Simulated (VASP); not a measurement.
# BeH2: band edges, masses and strain, part 7 of 10

Wanted: where the band edges of BeH2 lie, how heavy the carriers are and how strain moves the gap. The cell is generated by rule, not measured, and may not be a known phase.

VASP 6.6.1, plane waves and PAW; the level of theory is named at each step.

So far. Step 9 (Bands of the strained cell, strain hydrostatic 0.5 %): The run ends at a pressure of -11.08 GPa, with forces up to 0.0022 eV/Å.

## Step 13: Bands of the strained cell, strain along x 0.5 %

Level of this step: PBEsol; plane waves and PAW (Be, H); invented cell (VASP).

INCAR

```
SYSTEM = BeH2
PREC = Accurate
ENCUT = 400
EDIFF = 1E-06
NELM = 100
ISMEAR = 0
SIGMA = 0.02
LREAL = .FALSE.
ALGO = Normal
GGA = PS
NBANDS = 15
LORBIT = 11
LWAVE = .FALSE.
LCHARG = .FALSE.
KPAR = 4
ISIF = 2
```

POSCAR

```
BeH2
1.0
    2.6293804478      0.0000000000      0.0000000000
   -1.3146902234      2.2657813570      0.0000000000
    0.0000000000      0.0000000000      5.0362000000
Be H
1 2
Direct
    0.0000000000      0.0000000000      0.0000000000
    0.3329505761      0.6659011532      0.1592199984
    0.6670494239      0.3340988468      0.8407800016
```

KPOINTS

```
Automatic mesh
0
Gamma
12 12 6
0 0 0
```

KPOINTS_OPT

```
Line mode
16
Line-mode
Reciprocal
  0.00000000   0.00000000   0.00000000 GAMMA
  0.66833750  -0.33416875   0.00000000 X

  0.66833750  -0.33416875   0.00000000 X
  0.50000000   0.00000000   0.00000000 S

  0.50000000   0.00000000   0.00000000 S
  0.50000000   0.00000000   0.50000000 R

  0.50000000   0.00000000   0.50000000 R
  0.66833750  -0.33416875   0.50000000 A

  0.66833750  -0.33416875   0.50000000 A
  0.00000000   0.00000000   0.50000000 Z

  0.00000000   0.00000000   0.50000000 Z
  0.00000000   0.00000000   0.00000000 GAMMA

  0.00000000   0.00000000   0.00000000 GAMMA
  0.00000000   0.50000000   0.00000000 Y

  0.00000000   0.50000000   0.00000000 Y
  0.33166250   0.33416875   0.00000000 X1

  0.33166250   0.33416875   0.00000000 X1
  0.33166250   0.33416875   0.50000000 A1

  0.33166250   0.33416875   0.50000000 A1
  0.00000000   0.50000000   0.50000000 T

  0.00000000   0.50000000   0.50000000 T
  0.00000000   0.50000000   0.00000000 Y

  0.00000000   0.00000000   0.50000000 Z
  0.00000000   0.50000000   0.50000000 T
```

Potentials, in the order of the species: Be and H (PBE family, release 64).

On the command line:

```
mpirun -np 4 vasp_std
```

What it wrote:

```text
[... set-up lines as in an earlier step ...]
 entering main loop
       N       E                     dE             d eps       ncg     rms          rms(c)
DAV:   1    -0.329819159480E+01   -0.32982E+01   -0.13534E+03  7292   0.166E+02
DAV:   2    -0.103286682883E+02   -0.70305E+01   -0.68920E+01  9764   0.426E+01
DAV:   3    -0.104737018387E+02   -0.14503E+00   -0.14497E+00  8884   0.448E+00
DAV:   4    -0.104738632389E+02   -0.16140E-03   -0.16140E-03  8891   0.169E-01
[...]
DAV:  11    -0.100971018042E+02   -0.35419E-05   -0.51856E-06  9514   0.726E-03    0.438E-03
DAV:  12    -0.100971032283E+02   -0.14241E-05   -0.17430E-06  8415   0.429E-03    0.418E-04
DAV:  13    -0.100971032105E+02    0.17804E-07   -0.21224E-08  6990   0.642E-04
   1 F= -.10097103E+02 E0= -.10097103E+02  d E =-.739971E-33
 Start KPOINTS_OPT (optional k-point list driver)
k-point batch [1-192\192]
       N       E                     dE             ncg
DAV:   1    -0.237096033082E+04   -0.27942E+05     5799
DAV:   2    -0.364938139893E+04   -0.12784E+04     7695
DAV:   3    -0.367479179273E+04   -0.25410E+02     7083
DAV:   4    -0.367481600063E+04   -0.24208E-01     7272
DAV:   5    -0.367481602813E+04   -0.27504E-04     7125
DAV:   6    -0.367481602818E+04   -0.49262E-07     6071
```

The job ended after 19 s (4 MPI ranks of AMD EPYC 7R43, shared host; peak memory 0.77 GiB).

Parts of OUTCAR (step 13):

```text
  Total       -3.0385781     -3.0053662     -0.1431272     -0.0000000     -0.0006464     -0.0000000
  in kB     -162.2581742   -160.4846827     -7.6429038     -0.0000000     -0.0345192     -0.0000000
  external PRESSURE =    -110.1285869 kB  Pullay stress =       0.0000000 kB

 POSITION                                       TOTAL-FORCE (eV/Angst)
 -----------------------------------------------------------------------------------
      0.00000      0.00000      0.00000         0.000000      0.000000      0.000000
     -0.00000      1.50879      0.80186        -0.000000     -0.000441     -0.000485
      1.31469      0.75699      4.23434         0.000000      0.000441      0.000485
 -----------------------------------------------------------------------------------
    total drift:                               -0.000000     -0.000000     -0.000000

  FREE ENERGIE OF THE ION-ELECTRON SYSTEM (eV)
  ---------------------------------------------------
  free  energy   TOTEN  =       -10.0971032105 eV

  energy  without entropy=      -10.0971032105  energy(sigma->0) =      -10.09710321

[... 2 parts as in an earlier step ...]

[... 1 further part left out ...]
[key lines of the parts left out:]
E-fermi :  -1.9826
```

Electronic bands along the path, in eV, zero at the valence-band top; v1 is the highest filled band, c1 the lowest empty one:

```csv
point,v2,v1,c1,c2,c3,c4
Γ,-7.82,-2.52,5.26,13.79,13.85,15.52
0.47 of the way,-6.25,-0.90,6.85,7.39,9.42,13.86
X,-1.77,-1.73,4.97,7.36,8.37,8.40
0.47 of the way,-3.17,-0.72,5.63,6.07,7.79,11.53
S,-3.78,-0.58,5.43,5.66,9.86,11.46
0.53 of the way,-3.76,-0.56,5.09,5.45,9.87,12.45
R,-3.74,-0.55,4.88,5.25,9.88,13.88
0.53 of the way,-3.13,-0.69,5.53,5.54,7.45,11.64
A,-1.74,-1.70,5.19,6.88,7.75,7.77
0.53 of the way,-6.16,-1.35,7.03,8.76,10.87,12.07
Z,-7.71,-3.06,8.37,10.37,13.80,13.86
0.47 of the way,-7.76,-2.83,6.50,13.08,13.79,13.86
Γ,-7.82,-2.52,5.26,13.79,13.85,15.52
0.47 of the way,-6.64,-1.25,6.42,8.21,11.43,12.62
Y,-3.76,-0.52,5.50,5.66,9.74,11.50
0.47 of the way,-3.30,-0.62,5.67,5.97,7.95,11.65
X1,-1.77,-1.73,4.97,7.36,8.37,8.40
0.47 of the way,-1.75,-1.72,5.06,7.15,8.07,8.09
A1,-1.74,-1.70,5.19,6.88,7.75,7.77
0.47 of the way,-3.12,-0.64,5.54,5.57,7.42,11.59
T,-3.71,-0.48,4.94,5.27,9.76,13.81
0.47 of the way,-3.73,-0.50,5.14,5.47,9.75,12.46
Y,-3.76,-0.52,5.50,5.66,9.74,11.50
jump to Z,-7.71,-3.06,8.37,10.37,13.80,13.86
0.47 of the way,-6.54,-1.74,7.46,10.16,11.45,11.77
T,-3.71,-0.48,4.94,5.27,9.76,13.81
```

Of the projections kept (Be, H), the largest for each band there; the rest of the weight can lie on other orbitals:

```csv
point,v2,v1,c1,c2,c3,c4
Γ,Be 0.57,H 0.59,Be 0.76,Be 0.98,Be 0.98,H 0.77
X,H 0.57,H 0.58,Be 0.95,Be 0.96,H 0.56,H 0.56
S,H 0.51,H 0.60,Be 0.86,Be 0.53,Be 0.94,Be 0.75
R,Be 0.50,H 0.62,Be 0.86,Be 0.61,Be 0.94,H 0.52
A,H 0.58,H 0.58,Be 0.95,Be 0.95,H 0.54,H 0.55
Z,Be 0.57,H 0.60,H 0.54,Be 0.60,Be 0.98,Be 0.98
```

The electronic bands as a text plot (rows in eV, shown from -7.8 to 7.8 only; labels by their first letter):

```
    7.4 |   +   +        +++  +          +     +++ +++       + +
    6.8 |   ++   +         +   +    +          +  ++
    6.1 |  +  ++  +       +  +          ++    +     +           +
    5.5 |++  +++  +++++++++++ +      +++    ++++   ++++++++   +
    4.8 |       ++    +++    +            +     +++   +++
    4.2 |                                  +                   ++
    3.5 |
    2.9 |
    2.2 |
    1.6 |
    0.9 |
    0.3 |
   -0.4 |    **    ******    **           *****      ******    **
   -1.0 |   *  * **      ** *            *     *    *         *
   -1.7 |  *    *          *   *        *       ****         *
   -2.3 |**      *        *     *    ***            *       *
   -3.0 |      *  *      *  *    ****          *     *     *
   -3.6 |          ******                   ***       *****     *
   -4.2 |     *              *                                 *
   -4.9 |                     *            *
   -5.5 |    *                            *                   *
   -6.2 |   *                  *         *
   -6.8 |  *                    *       *                   **
   -7.5 |**                      *******                   *
         Γ      X   S  R   A       Z  Γ     Y   X  A   T Y|Z    T
```

On this path the gap is indirect, 4.05 eV, with the valence top between Γ and X and the conduction bottom between Z and T. The least direct gap is 4.28 eV.

## Step 14: Strained cell, atoms relaxed

INCAR: that of step 13 with these lines changed.

```diff
@@ -10,3 +10,3 @@
 GGA = PS
-NBANDS = 15
+NBANDS = 8
 LORBIT = 11
@@ -15,2 +15,5 @@
 KPAR = 4
+IBRION = 2
+NSW = 30
 ISIF = 2
+EDIFFG = -0.003
```

POSCAR

```
BeH2
1.0
    2.6162989530      0.0000000000      0.0000000000
   -1.3081494760      2.2544524502      0.0000000000
    0.0000000000      0.0000000000      5.0362000000
Be H
1 2
Direct
    0.0000000000      0.0000000000      0.0000000000
    0.3333333330      0.6666666670      0.1596339806
    0.6666666670      0.3333333330      0.8403660194
```

KPOINTS is that of step 13.

On the command line:

```
mpirun -np 4 vasp_std
```

What it wrote:

```text
[... set-up lines as in an earlier step ...]
 entering main loop
       N       E                     dE             d eps       ncg     rms          rms(c)
DAV:   1    -0.568733377985E+01   -0.56873E+01   -0.15365E+03  3936   0.311E+02
DAV:   2    -0.104341723285E+02   -0.47468E+01   -0.47468E+01  5496   0.407E+01
DAV:   3    -0.105060707028E+02   -0.71898E-01   -0.71898E-01  4232   0.524E+00
DAV:   4    -0.105061550403E+02   -0.84338E-04   -0.84338E-04  6296   0.180E-01
[...]
DAV:  11    -0.101257151511E+02   -0.39615E-05   -0.80216E-06  4624   0.145E-02    0.449E-03
DAV:  12    -0.101257165452E+02   -0.13941E-05   -0.24665E-06  4760   0.825E-03    0.296E-04
DAV:  13    -0.101257165317E+02    0.13536E-07   -0.36457E-08  3648   0.131E-03
   1 F= -.10125717E+02 E0= -.10125717E+02  d E =-.101257E+02
[...]
N       E                     dE             d eps       ncg     rms          rms(c)
DAV:   1    -0.101257264684E+02   -0.99232E-05   -0.18563E-04  3888   0.903E-02    0.301E-03
DAV:   2    -0.101257264195E+02    0.48940E-07   -0.15337E-06  4432   0.938E-03
   2 F= -.10125726E+02 E0= -.10125726E+02  d E =-.988782E-05
[...]
trial-energy change:   -0.000010  1 .order   -0.000010   -0.000011   -0.000009
 step:   4.0000(harm=  4.6159)  dis= 0.00169  next Energy=   -10.125742 (dE=-0.258E-04)
[...]
N       E                     dE             d eps       ncg     rms          rms(c)
DAV:   1    -0.101257408092E+02   -0.14341E-04   -0.16441E-03  3872   0.270E-01    0.908E-03
DAV:   2    -0.101257404359E+02    0.37330E-06   -0.13272E-05  4696   0.276E-02    0.532E-03
DAV:   3    -0.101257397170E+02    0.71894E-06   -0.19164E-06  4792   0.517E-03
   3 F= -.10125740E+02 E0= -.10125740E+02  d E =-.231853E-04
[...]
reached required accuracy - stopping structural energy minimisation
```

Wall time 12 s (4 MPI ranks); peak memory 0.54 GiB.

OUTCAR, selected parts (step 14):

```text
  Total       -2.9419679     -2.9061731     -0.1421007     -0.0000000     -0.0005575     -0.0000000
  in kB     -158.6781408   -156.7475061     -7.6643509     -0.0000000     -0.0300705     -0.0000000
  external PRESSURE =    -107.6966659 kB  Pullay stress =       0.0000000 kB

 POSITION                                       TOTAL-FORCE (eV/Angst)
 -----------------------------------------------------------------------------------
      0.00000      0.00000      0.00000        -0.000000      0.000000      0.000000
     -0.00000      1.50128      0.80516        -0.000000     -0.000493      0.000307
      1.30815      0.75317      4.23104         0.000000      0.000493     -0.000307
 -----------------------------------------------------------------------------------
    total drift:                               -0.000000      0.000000     -0.000000

  FREE ENERGIE OF THE ION-ELECTRON SYSTEM (eV)
  ---------------------------------------------------
  free  energy   TOTEN  =       -10.1257397170 eV

  energy  without entropy=      -10.1257397170  energy(sigma->0) =      -10.12573972

[... 2 parts as in an earlier step ...]

[... 2 further parts left out ...]
[key lines of the parts left out:]
E-fermi :  -2.0074
```

## Step 15: Bands of the strained cell

INCAR: that of step 14 with these lines changed.

```diff
@@ -10,3 +10,3 @@
 GGA = PS
-NBANDS = 8
+NBANDS = 15
 LORBIT = 11
@@ -15,5 +15,2 @@
 KPAR = 4
-IBRION = 2
-NSW = 30
 ISIF = 2
-EDIFFG = -0.003
```

POSCAR

```
BeH2
1.0
    2.6162989530      0.0000000000      0.0000000000
   -1.3081494760      2.2544524502      0.0000000000
    0.0000000000      0.0000000000      5.0362000000
Be H
1 2
Direct
    0.0000000000      0.0000000000      0.0000000000
    0.3329589908      0.6659179825      0.1598742367
    0.6670410092      0.3340820175      0.8401257633
```

KPOINTS is that of step 14.

KPOINTS_OPT

```
Line mode
16
Line-mode
Reciprocal
  0.00000000   0.00000000   0.00000000 GAMMA
  0.66834592  -0.33417296   0.00000000 X

  0.66834592  -0.33417296   0.00000000 X
  0.50000000   0.00000000   0.00000000 S

  0.50000000   0.00000000   0.00000000 S
  0.50000000   0.00000000   0.50000000 R

  0.50000000   0.00000000   0.50000000 R
  0.66834592  -0.33417296   0.50000000 A

  0.66834592  -0.33417296   0.50000000 A
  0.00000000   0.00000000   0.50000000 Z

  0.00000000   0.00000000   0.50000000 Z
  0.00000000   0.00000000   0.00000000 GAMMA

  0.00000000   0.00000000   0.00000000 GAMMA
  0.00000000   0.50000000   0.00000000 Y

  0.00000000   0.50000000   0.00000000 Y
  0.33165408   0.33417296   0.00000000 X1

  0.33165408   0.33417296   0.00000000 X1
  0.33165408   0.33417296   0.50000000 A1

  0.33165408   0.33417296   0.50000000 A1
  0.00000000   0.50000000   0.50000000 T

  0.00000000   0.50000000   0.50000000 T
  0.00000000   0.50000000   0.00000000 Y

  0.00000000   0.00000000   0.50000000 Z
  0.00000000   0.50000000   0.50000000 T
```

On the command line:

```
mpirun -np 4 vasp_std
```

What it wrote:

```text
[... set-up lines as in an earlier step ...]
 entering main loop
       N       E                     dE             d eps       ncg     rms          rms(c)
DAV:   1    -0.323585365940E+01   -0.32359E+01   -0.13994E+03  7308   0.167E+02
DAV:   2    -0.103565841102E+02   -0.71207E+01   -0.69777E+01  9835   0.425E+01
DAV:   3    -0.105051083456E+02   -0.14852E+00   -0.14845E+00  8926   0.451E+00
DAV:   4    -0.105052745816E+02   -0.16624E-03   -0.16623E-03  8947   0.170E-01
[...]
DAV:  11    -0.101257383593E+02   -0.37754E-05   -0.52918E-06  9626   0.737E-03    0.429E-03
DAV:  12    -0.101257397473E+02   -0.13881E-05   -0.16534E-06  8401   0.422E-03    0.402E-04
DAV:  13    -0.101257397310E+02    0.16335E-07   -0.21277E-08  7081   0.636E-04
   1 F= -.10125740E+02 E0= -.10125740E+02  d E =-.105459E-41
 Start KPOINTS_OPT (optional k-point list driver)
k-point batch [1-192\192]
       N       E                     dE             ncg
DAV:   1    -0.225034700649E+04   -0.27939E+05     5760
DAV:   2    -0.354505679851E+04   -0.12947E+04     7756
DAV:   3    -0.356991686914E+04   -0.24860E+02     7048
DAV:   4    -0.356994108502E+04   -0.24216E-01     7230
DAV:   5    -0.356994111225E+04   -0.27237E-04     7055
DAV:   6    -0.356994111230E+04   -0.46010E-07     6063
```

Run time: 20 s. Hardware: 4 MPI ranks; peak memory 0.78 GiB; 76 s of CPU time.

From OUTCAR (step 15):

```text
  Total       -2.9419405     -2.9060281     -0.1423162     -0.0000000     -0.0005293     -0.0000000
  in kB     -158.6766578   -156.7396868     -7.6759747     -0.0000000     -0.0285463     -0.0000000
  external PRESSURE =    -107.6974397 kB  Pullay stress =       0.0000000 kB

 POSITION                                       TOTAL-FORCE (eV/Angst)
 -----------------------------------------------------------------------------------
      0.00000      0.00000      0.00000         0.000000      0.000000      0.000000
     -0.00000      1.50128      0.80516        -0.000000     -0.000388      0.000263
      1.30815      0.75317      4.23104         0.000000      0.000388     -0.000263
 -----------------------------------------------------------------------------------
    total drift:                                0.000000      0.000000      0.000000

  FREE ENERGIE OF THE ION-ELECTRON SYSTEM (eV)
  ---------------------------------------------------
  free  energy   TOTEN  =       -10.1257397310 eV

  energy  without entropy=      -10.1257397310  energy(sigma->0) =      -10.12573973

[... 2 parts as in an earlier step ...]

[... 1 further part left out ...]
[key lines of the parts left out:]
E-fermi :  -1.9336
```

The run ends at a pressure of -10.77 GPa, with forces up to 4.7e-4 eV/Å.

## Step 16: Strained cell, atoms relaxed

INCAR: that of step 15 with these lines changed.

```diff
@@ -10,3 +10,3 @@
 GGA = PS
-NBANDS = 15
+NBANDS = 8
 LORBIT = 11
@@ -15,2 +15,5 @@
 KPAR = 4
+IBRION = 2
+NSW = 30
 ISIF = 2
+EDIFFG = -0.003
```

POSCAR

```
BeH2
1.0
    2.6162989530      0.0000000000      0.0000000000
   -1.3081494760      2.2771102638      0.0000000000
    0.0000000000      0.0000000000      5.0362000000
Be H
1 2
Direct
    0.0000000000      0.0000000000      0.0000000000
    0.3333333330      0.6666666670      0.1596339806
    0.6666666670      0.3333333330      0.8403660194
```

KPOINTS is that of step 15.

On the command line:

```
mpirun -np 4 vasp_std
```

What it wrote:

```text
[... set-up lines as in an earlier step ...]
 entering main loop
       N       E                     dE             d eps       ncg     rms          rms(c)
DAV:   1    -0.575405548514E+01   -0.57541E+01   -0.15316E+03  3920   0.310E+02
DAV:   2    -0.104014454569E+02   -0.46474E+01   -0.45986E+01  5472   0.400E+01
DAV:   3    -0.104721642787E+02   -0.70719E-01   -0.70719E-01  4488   0.535E+00
DAV:   4    -0.104722390421E+02   -0.74763E-04   -0.74763E-04  6144   0.172E-01
[...]
DAV:  11    -0.100970493431E+02   -0.39090E-05   -0.80179E-06  4544   0.145E-02    0.453E-03
DAV:  12    -0.100970507008E+02   -0.13578E-05   -0.25162E-06  4816   0.829E-03    0.295E-04
DAV:  13    -0.100970506848E+02    0.16038E-07   -0.34042E-08  3592   0.130E-03
   1 F= -.10097051E+02 E0= -.10097051E+02  d E =-.100971E+02
[...]
N       E                     dE             d eps       ncg     rms          rms(c)
DAV:   1    -0.100970677677E+02   -0.17067E-04   -0.31669E-04  3888   0.118E-01    0.370E-03
DAV:   2    -0.100970677483E+02    0.19419E-07   -0.26982E-06  4432   0.120E-02
   2 F= -.10097068E+02 E0= -.10097068E+02  d E =-.170635E-04
[...]
trial-energy change:   -0.000017  1 .order   -0.000017   -0.000019   -0.000015
 step:   4.0000(harm=  4.6308)  dis= 0.00209  next Energy=   -10.097095 (dE=-0.445E-04)
[...]
N       E                     dE             d eps       ncg     rms          rms(c)
DAV:   1    -0.100970925061E+02   -0.24738E-04   -0.28072E-03  3888   0.353E-01    0.111E-02
DAV:   2    -0.100970921168E+02    0.38926E-06   -0.23643E-05  4528   0.355E-02    0.650E-03
DAV:   3    -0.100970911238E+02    0.99299E-06   -0.40899E-06  4888   0.726E-03
   3 F= -.10097091E+02 E0= -.10097091E+02  d E =-.404390E-04
[...]
reached required accuracy - stopping structural energy minimisation
```

It took 12 s on 4 MPI ranks; peak memory 0.55 GiB; 46 s of CPU time.

Parts of OUTCAR (step 16):

```text
  Total       -3.0051758     -3.0383923     -0.1435718     -0.0000000      0.0006998      0.0000000
  in kB     -160.4745144   -162.2482554     -7.6666432     -0.0000000      0.0373687      0.0000000
  external PRESSURE =    -110.1298043 kB  Pullay stress =       0.0000000 kB

 POSITION                                       TOTAL-FORCE (eV/Angst)
 -----------------------------------------------------------------------------------
      0.00000      0.00000      0.00000         0.000000      0.000000      0.000000
     -0.00000      1.51982      0.80186         0.000000      0.000577     -0.000531
      1.30815      0.75729      4.23434        -0.000000     -0.000577      0.000531
 -----------------------------------------------------------------------------------
    total drift:                               -0.000000      0.000000      0.000000

  FREE ENERGIE OF THE ION-ELECTRON SYSTEM (eV)
  ---------------------------------------------------
  free  energy   TOTEN  =       -10.0970911238 eV

  energy  without entropy=      -10.0970911238  energy(sigma->0) =      -10.09709112

[... 2 parts as in an earlier step ...]

[... 2 further parts left out ...]
[key lines of the parts left out:]
E-fermi :  -2.0479
```

(Continued in part 8 of 10.)

[Lines on the potential files, build, host, timing and source positions are cut from VASP's logs without a mark.]

[Logs are printed without paths, hosts, clocks, repeated set-up lines and the standing remarks that a program may print on its own settings, such as how far it seeks lower states.]

[Hosts, paths, dates, database ids (printed as entryN), source tags and the programs' standing remarks are cut or masked in the printed files.]

[In band tables of VASP the shares of atoms and orbitals are scaled to a sum of 1 inside the atoms' spheres.]
